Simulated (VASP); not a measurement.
VASP runs on ZrAl3 (space group I4/mmm) share one base input (LDA (Ceperley-Alder, Perdew-Zunger), plane waves, VASP's LDA PAW potentials (set 64)) and change the settings named in each case.

**POSCAR**
```
ZrAl3
1
   -2.0434730000     2.0434730000     8.8210580000
    2.0434730000    -2.0434730000     8.8210580000
    2.0434730000     2.0434730000    -8.8210580000
Zr Al
2 6
Direct
  0.1187900000   0.1187900000   0.0000000000
  0.8812100000   0.8812100000   0.0000000000
  0.0000000000   0.5000000000   0.5000000000
  0.5000000000   0.0000000000   0.5000000000
  0.2500000000   0.7500000000   0.5000000000
  0.7500000000   0.2500000000   0.5000000000
  0.3747100000   0.3747100000   0.0000000000
  0.6252900000   0.6252900000   0.0000000000
```

**INCAR**
```
SYSTEM=ZrAl3
PREC=Accurate; ENCUT=300; LREAL=F
LASPH=T
EDIFF=1E-6; NELM=100; ALGO=Normal
LMAXMIX=4
ISMEAR=-1; SIGMA=0.1
ISIF=2
LWAVE=F; LCHARG=F
```

### KPOINTS
```
Automatic
0
G
 7 7 7
```

POTCAR, in this order: Zr_sv Al (LDA.64 set). Program: vasp_std.

```json
[
 {"change": "base run", "E(σ→0) (eV/atom)": "-5.9260", "pressure (GPa)": "-9.41", "−TS (eV)": "-0.0736"},
 {"change": "GGA = PS, POTCAR Zr_sv Al (PBE.64 set)", "E(σ→0) (eV/atom)": "-5.8060", "pressure (GPa)": "?", "−TS (eV)": "?"},
 {"change": "GGA_COMPAT = .FALSE., LNONCOLLINEAR = .TRUE., LSORBIT = .TRUE., MAGMOM = 0.0 0.0 0.0 0.0 0.0 0.0 0.0 0.0 0.0 0.0 0.0 0.0 0.0 0.0 0.0 0.0 0.0 0.0 0.0 0.0 0.0 0.0 0.0 0.0, program vasp_ncl", "E(σ→0) (eV/atom)": "-5.9445", "pressure (GPa)": "-9.42", "−TS (eV)": "-0.0736"},
 {"change": "KPOINTS 2×2×2 Γ-centred mesh", "E(σ→0) (eV/atom)": "-5.7430", "pressure (GPa)": "-8.28", "−TS (eV)": "-0.1319"}
]
```

Q: Complete the blanks.

A: 
- GGA = PS, POTCAR Zr_sv Al (PBE.64 set), pressure (GPa): -7.28
- GGA = PS, POTCAR Zr_sv Al (PBE.64 set), −TS (eV): -0.0731

Energies of different potentials or functionals have different zeros.  At 300 eV the pressure can carry a Pulay error.

Left out are runs that ran out of time, are held back, or changed the cell or the kind of run, fixed moments of cells without a moment, rows past the twelfth, gaps on odd meshes, pressures of charged cells and columns that move by less than the noise.

The structure comes from a computed database's ZrAl3 entry; how it stands against other phases isn't given here. The cell was not relaxed at this level, its lattice was scaled by up to 2.5 %.
